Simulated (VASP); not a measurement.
VASP runs on HfO₂ (fluorite) share one base input (PBE GGA, plane waves, VASP's PBE PAW potentials (set 64)) and change the settings named in each case.

File KPOINTS:
```
Automatic
0
G
 7 7 7
0 0 0
```

POSCAR:
```
HfO2
5.198960
  0.0000000000   0.5000000000   0.4818844538
  0.4941167080   0.0000000000   0.4818844538
  0.4941167080   0.5000000000   0.0000000000
Hf O
1 2
direct
  0.0000000000   0.0000000000   0.0000000000
  0.2500000000   0.2500000000   0.2500000000
  0.7351190000   0.7648810000   0.7648810000
```

**INCAR**
```
SYSTEM = HfO2
PREC = Accurate
ENCUT = 520
EDIFF = 1E-6
NELM = 100
ALGO = Normal
LREAL = .FALSE.
LASPH = .TRUE.
ISMEAR = 0
SIGMA = 0.05
GGA = PE
LMAXMIX = 6
LWAVE = .FALSE.
LCHARG = .FALSE.
ISIF = 2
```

POTCAR, in this order: Hf_pv O (PBE.64 set). Program: vasp_std.

| change | E(σ→0) (eV/atom) | pressure (GPa) | largest force (eV/Å) | plane waves |
|---|---|---|---|---|
| base run | -10.0573 | -5.52 | 0.735 | 917 |
| ENCUT = 300 | -10.1770 | -50.00 | 0.762 | 404 |
| ENCUT = 350 | -10.0859 | -23.80 | 0.691 | 523 |
| ENCUT = 400 | -10.0693 | -11.48 | 0.729 | 616 |
| ENCUT = 450 | [?] | [?] | [?] | 738 |
| ENCUT = 500 | -10.0573 | -5.61 | 0.735 | 869 |
| ENCUT = 550 | -10.0576 | -5.57 | 0.735 | 994 |
| ENCUT = 700 | -10.0616 | -5.79 | 0.735 | 1419 |

Problem. Complete the blanks.

Solution. 
- ENCUT = 450, E(σ→0) (eV/atom): -10.0605
- ENCUT = 450, pressure (GPa): -6.79
- ENCUT = 450, largest force (eV/Å): 0.737

Unless said otherwise, spin-orbit coupling is left out, though it shifts the bands of the heavy elements here.

Left out are runs that ran out of time, are held back, or changed the cell or the kind of run, fixed moments of cells without a moment, rows past the twelfth, gaps on odd meshes, pressures of charged cells and columns that move by less than the noise.

The compound is HfO2 in the fluorite structure, the high-temperature cubic form, which is unstable at 0 K; the monoclinic form is the stable one. The cell was not relaxed at this level, it is distorted from the ideal structure.
